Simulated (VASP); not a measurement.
**A VASP 6.6.1 single-point calculation on Rb2Te**

INCAR

```
NSW = 0
LCHARG = .FALSE.
SIGMA = 0.02
LREAL = .FALSE.
NBANDS = 19
ENCUT = 520
IBRION = -1
EDIFF = 1E-9
GGA = PE
PREC = Accurate
LASPH = .TRUE.
NELM = 89
ISMEAR = -1
LWAVE = .FALSE.
ISIF = 2
```

KPOINTS

```
KPOINTS created by Atomic Simulation Environment
0
Gamma
6 6 6
0 0 0
```

POSCAR

```
Te Rb
 1.0000000000000000
     0.0000000000000000    4.3193588922000004    4.3193588922000004
     4.3193588922000004    0.0000000000000000    4.3193588922000004
     4.3193588922000004    4.3193588922000004    0.0000000000000000
 Te  Rb
   1   2
Cartesian
  0.0000000000000000  0.0000000000000000  0.0000000000000000
  2.1596794460999997  2.1596794460999997  2.1596794460999997
  6.4790383383000005  6.4790383383000005  6.4790383383000005
```

The recommended PBE PAW datasets give the neutral cell 24 valence electrons.

Command

```
mpirun -np 1 vasp_std
```

OSZICAR

```
N       E                     dE             d eps       ncg     rms          rms(c)
DAV:   1     0.135508908567E+03    0.13551E+03   -0.95233E+03   608   0.999E+02
DAV:   2     0.423271030872E+01   -0.13128E+03   -0.12832E+03   736   0.199E+02
DAV:   3    -0.852334274530E+01   -0.12756E+02   -0.12729E+02   974   0.592E+01
DAV:   4    -0.885342884701E+01   -0.33009E+00   -0.32988E+00   873   0.938E+00
DAV:   5    -0.886498321557E+01   -0.11554E-01   -0.11554E-01   913   0.128E+00    0.376E+00
DAV:   6    -0.812815901829E+01    0.73682E+00   -0.13582E+00   742   0.374E+00    0.272E+00
DAV:   7    -0.800823936145E+01    0.11992E+00   -0.10847E+00   682   0.286E+00    0.160E+00
DAV:   8    -0.804301302746E+01   -0.34774E-01   -0.23339E-01   656   0.143E+00    0.429E-01
DAV:   9    -0.803362896514E+01    0.93841E-02   -0.54801E-02   686   0.621E-01    0.310E-01
DAV:  10    -0.803516763798E+01   -0.15387E-02   -0.57218E-03   780   0.213E-01    0.111E-01
DAV:  11    -0.803861961217E+01   -0.34520E-02   -0.59622E-03   629   0.285E-01    0.748E-02
DAV:  12    -0.803863242301E+01   -0.12811E-04   -0.14715E-04   938   0.565E-02    0.329E-02
DAV:  13    -0.803884643069E+01   -0.21401E-03   -0.53270E-04   653   0.766E-02    0.228E-02
DAV:  14    -0.803884451243E+01    0.19183E-05   -0.13835E-05   805   0.169E-02    0.173E-02
DAV:  15    -0.803884965993E+01   -0.51475E-05   -0.15699E-05   665   0.134E-02    0.500E-03
DAV:  16    -0.803885000972E+01   -0.34980E-06   -0.55631E-07   917   0.372E-03    0.220E-03
DAV:  17    -0.803885008107E+01   -0.71350E-07   -0.29247E-07   686   0.185E-03    0.560E-04
DAV:  18    -0.803885009901E+01   -0.17934E-07   -0.19957E-08   773   0.555E-04    0.174E-04
DAV:  19    -0.803885009029E+01    0.87180E-08   -0.15659E-09   567   0.155E-04    0.623E-05
DAV:  20    -0.803885009264E+01   -0.23549E-08   -0.42948E-10   615   0.943E-05    0.230E-05
DAV:  21    -0.803885009234E+01    0.30536E-09   -0.10300E-10   458   0.416E-05
   1 F= -.80388501E+01 E0= -.80388501E+01  d E =-.851288E-12
```

From OUTCAR

```
k-points           NKPTS =     16   k-points in BZ     NKDIM =     16   number of bands    NBANDS=     19

   NELECT =      24.0000    total number of electrons

   dimension x,y,z NGX =    48 NGY =   48 NGZ =   48
   dimension x,y,z NGXF=    96 NGYF=   96 NGZF=   96

  energy-cutoff  :      520.00
  volume of cell :      161.17
      direct lattice vectors                 reciprocal lattice vectors
     0.000000000  4.319358892  4.319358892    -0.115757920  0.115757920  0.115757920
     4.319358892  0.000000000  4.319358892     0.115757920 -0.115757920  0.115757920
     4.319358892  4.319358892  0.000000000     0.115757920  0.115757920 -0.115757920

 k-points in reciprocal lattice and weights: KPOINTS created by Atomic Simulation Env
   0.00000000  0.00000000  0.00000000       0.005
   0.16666667  0.00000000  0.00000000       0.037
   0.33333333  0.00000000  0.00000000       0.037
   0.50000000  0.00000000  0.00000000       0.019
   0.16666667  0.16666667  0.00000000       0.028
   0.33333333  0.16666667  0.00000000       0.111
   0.50000000  0.16666667  0.00000000       0.111
  -0.33333333  0.16666667  0.00000000       0.111
   ...

 E-fermi :   0.3844

 k-point     1 :       0.0000    0.0000    0.0000
  band No.  band energies     occupation
      1     -26.6548      2.00000
      2     -26.6228      2.00000
      3     -10.8352      2.00000
      4     -10.8352      2.00000
      5     -10.8352      2.00000
      6     -10.6746      2.00000
      7     -10.6746      2.00000
      8     -10.6746      2.00000
      9      -8.6441      2.00000
     10      -0.3164      2.00000
     11      -0.3164      2.00000
     12      -0.3164      2.00000
     13       1.7207      0.00000
     14       4.2421      0.00000
     15       4.2421      0.00000
     16       6.1520      0.00000
     17       6.1520      0.00000
     18       6.1520      0.00000
     19       6.3895      0.00000

 k-point     2 :       0.1667    0.0000    0.0000
  band No.  band energies     occupation
      1     -26.6526      2.00000
      2     -26.6249      2.00000
      3     -10.8316      2.00000
      4     -10.8258      2.00000
      5     -10.8258      2.00000
      6     -10.7069      2.00000
      7     -10.6866      2.00000
      8     -10.6866      2.00000
      9      -8.6012      2.00000
     10      -0.4757      2.00000
     11      -0.2894      2.00000
     12      -0.2894      2.00000
     13       2.1961      0.00000
     14       4.2780      0.00000
     15       4.2780      0.00000
     16       5.5784      0.00000
     17       5.8841      0.00000
     18       6.1797      0.00000
     19       6.1797      0.00000

 k-point     3 :       0.3333    0.0000    0.0000
  band No.  band energies     occupation
      1     -26.6466      2.00000
      2     -26.6306      2.00000
      3     -10.8338      2.00000
      4     -10.7991      2.00000
      5     -10.7991      2.00000
      6     -10.7577      2.00000
      7     -10.7184      2.00000
      8     -10.7184      2.00000
      9      -8.5206      2.00000
     10      -0.6546      2.00000
     11      -0.2347      2.00000
     12      -0.2347      2.00000
     13       3.0477      0.00000
     14       4.4109      0.00000
     15       4.4109      0.00000
     16       4.6160      0.00000
     17       5.6641      0.00000
     18       6.0253      0.00000
     19       6.0253      0.00000

 ...

  Total       -0.1233029     -0.1233029     -0.1233029     -0.0000000     -0.0000000      0.0000000
  in kB       -1.2257337     -1.2257337     -1.2257337     -0.0000000     -0.0000000      0.0000000
  external PRESSURE =      -1.2257337 kB  Pullay stress =       0.0000000 kB

 POSITION                                       TOTAL-FORCE (eV/Angst)
 -----------------------------------------------------------------------------------
      0.00000      0.00000      0.00000        -0.000000     -0.000000     -0.000000
      2.15968      2.15968      2.15968        -0.000000     -0.000000      0.000000
      6.47904      6.47904      6.47904         0.000000      0.000000      0.000000
 -----------------------------------------------------------------------------------
    total drift:                               -0.000000     -0.000000      0.000000

  FREE ENERGIE OF THE ION-ELECTRON SYSTEM (eV)
  ---------------------------------------------------
  free  energy   TOTEN  =        -8.0388500923 eV

  energy  without entropy=       -8.0388500923  energy(sigma->0) =       -8.03885009
```

It converged. Results: gap between bands v and c on the k mesh 1.86 eV; least direct gap on the k mesh 2.04 eV; pressure -0.1 GPa. Band v is the last that the valence electrons fill when counted band by band, and c is the next.

On sound settings PBE gives a gap of 1.86 eV on its mesh and a pressure of -0.1 GPa for the intended cell.

The run took about 84 s on one core of a shared host (Intel Xeon Platinum 8488C) and held 0.31 GiB at most.
